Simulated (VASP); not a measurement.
Method: PBEsol GGA, VASP's PBE PAW potentials (set 64) (plane waves; VASP).

The input files of a VASP run:

### POSCAR
```
GaN
1
    3.1163375935     0.0000000000     0.0000000000
    0.0000000000     3.1163375935     0.0000000000
    0.0000000000     0.0000000000     4.5675086348
Ga N
2 2
Direct
  0.0000000000   0.0000000000   0.0000000000
  0.5000000000   0.5000000000   0.5000000000
  0.5000000000   0.0000000000   0.2500000000
  0.0000000000   0.5000000000   0.7500000000
```

INCAR:
```
SYSTEM = GaN
PREC = Accurate
ENCUT = 620
EDIFF = 1E-6
NELM = 100
ALGO = Normal
LREAL = .FALSE.
LASPH = .TRUE.
ISMEAR = 0
SIGMA = 0.05
GGA = PS
LMAXMIX = 4
LWAVE = .FALSE.
LCHARG = .FALSE.
IBRION = 2
ISIF = 3
NSW = 30
EDIFFG = -0.01
LATTICE_CONSTRAINTS = .FALSE. .FALSE. .TRUE.
```

**KPOINTS**
```
K-points
0
gamma
 7 7 5
```

POTCAR, in this order: Ga_d N (PBE.64 set). Program: vasp_std.

What VASP printed:

OUTCAR:
```
 ion  position               nearest neighbor table
   1  0.000  0.000  0.000-   3 1.93   4 1.93   4 1.93   3 1.93
   2  0.500  0.500  0.500-   3 1.93   4 1.93   3 1.93   4 1.93
   3  0.500  0.000  0.250-   1 1.93   2 1.93   2 1.93   1 1.93
   4  0.000  0.500  0.750-   1 1.93   2 1.93   1 1.93   2 1.93
  LATTYP: Found a simple tetragonal cell.
 ALAT       =     3.1163375935
 C/A-ratio  =     1.4656655442
 Subroutine PRICEL returns following result:
  LATTYP: Found a body centered tetragonal cell.
 ALAT       =     3.1163375935
 C/A-ratio  =     1.4656655442
 Subroutine GETGRP returns: Found  8 space group operations
The static configuration has the point symmetry D_2d.
The dynamic configuration has the point symmetry D_2d.
 Subroutine INISYM returns: Found  8 space group operations
 Subroutine IBZKPT returns following result:
 Found     30 irreducible k-points:

 Following reciprocal coordinates:
            Coordinates               Weight
  0.000000  0.000000  0.000000      1.000000
  0.142857  0.000000  0.000000      4.000000
  0.285714  0.000000  0.000000      4.000000
  0.428571  0.000000  0.000000      4.000000
  0.142857  0.142857  0.000000      4.000000
  0.285714  0.142857  0.000000      8.000000
  0.428571  0.142857  0.000000      8.000000
  0.285714  0.285714  0.000000      4.000000
  0.428571  0.285714  0.000000      8.000000
  0.428571  0.428571  0.000000      4.000000
  0.000000  0.000000  0.200000      2.000000
  0.142857  0.000000  0.200000      8.000000
  0.285714  0.000000  0.200000      8.000000
  0.428571  0.000000  0.200000      8.000000
  0.142857  0.142857  0.200000      8.000000
  0.285714  0.142857  0.200000     16.000000
  0.428571  0.142857  0.200000     16.000000
  0.285714  0.285714  0.200000      8.000000
  0.428571  0.285714  0.200000     16.000000
...
```

### OSZICAR
```
       N       E                     dE             d eps       ncg     rms          rms(c)
DAV:   1     0.277157313374E+03    0.27716E+03   -0.20789E+04  1492   0.335E+03
DAV:   2     0.658922254393E+01   -0.27057E+03   -0.26136E+03  1432   0.546E+02
DAV:   3    -0.284287110107E+02   -0.35018E+02   -0.34260E+02  1470   0.160E+02
DAV:   4    -0.299132286794E+02   -0.14845E+01   -0.14793E+01  1840   0.351E+01
DAV:   5    -0.299418133233E+02   -0.28585E-01   -0.28574E-01  1468   0.446E+00    0.103E+01
DAV:   6    -0.261814525461E+02    0.37604E+01   -0.13038E+01  2438   0.592E+01    0.306E+00
DAV:   7    -0.262649923712E+02   -0.83540E-01   -0.16927E+00  1368   0.113E+01    0.262E+00
DAV:   8    -0.262445884464E+02    0.20404E-01   -0.32498E-01  2356   0.908E+00    0.102E+00
DAV:   9    -0.262162842276E+02    0.28304E-01   -0.13269E-01  2286   0.648E+00    0.279E-01
DAV:  10    -0.262172269208E+02   -0.94269E-03   -0.73269E-03  1442   0.928E-01    0.114E-01
DAV:  11    -0.262171783600E+02    0.48561E-04   -0.71523E-04  1942   0.559E-01    0.181E-02
DAV:  12    -0.262171825578E+02   -0.41978E-05   -0.16197E-04  1606   0.101E-01    0.118E-02
DAV:  13    -0.262171815207E+02    0.10371E-05   -0.19169E-05  1866   0.923E-02    0.371E-03
DAV:  14    -0.262171816144E+02   -0.93652E-07   -0.20663E-06  1092   0.241E-02
   1 F= -.26217182E+02 E0= -.26217182E+02  d E =-.262172E+02
       N       E                     dE             d eps       ncg     rms          rms(c)
DAV:   1    -0.262247344326E+02   -0.75529E-02   -0.14885E-01  1728   0.745E+00    0.571E-01
DAV:   2    -0.262199654618E+02    0.47690E-02   -0.21377E-02  1774   0.322E+00    0.295E-01
DAV:   3    -0.262180735733E+02    0.18919E-02   -0.30866E-03  2240   0.128E+00    0.649E-02
DAV:   4    -0.262179878117E+02    0.85762E-04   -0.83037E-04  1376   0.289E-01    0.289E-02
DAV:   5    -0.262179705449E+02    0.17267E-04   -0.47832E-05  1910   0.758E-02    0.151E-02
DAV:   6    -0.262179706384E+02   -0.93507E-07   -0.69001E-06  1628   0.309E-02
   2 F= -.26217971E+02 E0= -.26217971E+02  d E =-.789024E-03
       N       E                     dE             d eps       ncg     rms          rms(c)
DAV:   1    -0.262180642922E+02   -0.93747E-04   -0.20176E-03  1714   0.872E-01    0.681E-02
DAV:   2    -0.262179972890E+02    0.67003E-04   -0.29684E-04  1772   0.376E-01    0.349E-02
DAV:   3    -0.262179712298E+02    0.26059E-04   -0.42912E-05  2256   0.150E-01    0.784E-03
DAV:   4    -0.262179699398E+02    0.12900E-05   -0.11744E-05  1374   0.345E-02    0.319E-03
DAV:   5    -0.262179697619E+02    0.17791E-06   -0.54260E-07   678   0.906E-03
   3 F= -.26217970E+02 E0= -.26217970E+02  d E =-.788147E-03
```

File OUTCAR:
```
------------------------ aborting loop because EDIFF is reached ----------------------------------------
  FORCE on cell =-STRESS in cart. coord.  units (eV):
  Direction    XX          YY          ZZ          XY          YZ          ZX
  --------------------------------------------------------------------------------------
  Total        1.5306240      1.5306240      0.0288143      0.0000000      0.0000000     -0.0000000
  in kB       55.0643749     55.0643749      1.0365995      0.0000000      0.0000000     -0.0000000
  external PRESSURE =      37.0551164 kB  Pullay stress =       0.0000000 kB
  volume of cell :       44.54
      direct lattice vectors                 reciprocal lattice vectors
     3.116337593  0.000000000  0.000000000     0.320889496  0.000000000  0.000000000
     0.000000000  3.116337593  0.000000000     0.000000000  0.320889496  0.000000000
     0.000000000  0.000000000  4.585845184     0.000000000  0.000000000  0.218062311
  FREE ENERGIE OF THE ION-ELECTRON SYSTEM (eV)
  ---------------------------------------------------
  free  energy   TOTEN  =       -26.2179697619 eV

  energy  without entropy=      -26.2179697619  energy(sigma->0) =      -26.21796976

 reached required accuracy - stopping structural energy minimisation
```
(Selected blocks of OUTCAR.)

File CONTCAR:
```
GaN
   1.00000000000000
     3.1163375934999999    0.0000000000000000    0.0000000000000000
     0.0000000000000000    3.1163375934999999    0.0000000000000000
     0.0000000000000000    0.0000000000000000    4.5858451838316210
  Ga              N
     2     2
Direct
     0.0000000000000000    0.0000000000000000    0.0000000000000000
     0.5000000000000000    0.5000000000000000    0.5000000000000000
     0.5000000000000000    0.0000000000000000    0.2500000000000000
     0.0000000000000000    0.5000000000000000    0.7500000000000000
```

The compound is GaN in the zinc blende structure, a metastable form; wurtzite is the usual one. This cell is a film held at an in-plane strain of -2 % and -2 %. Symmetry was kept, so distortions that lower it aren't found.
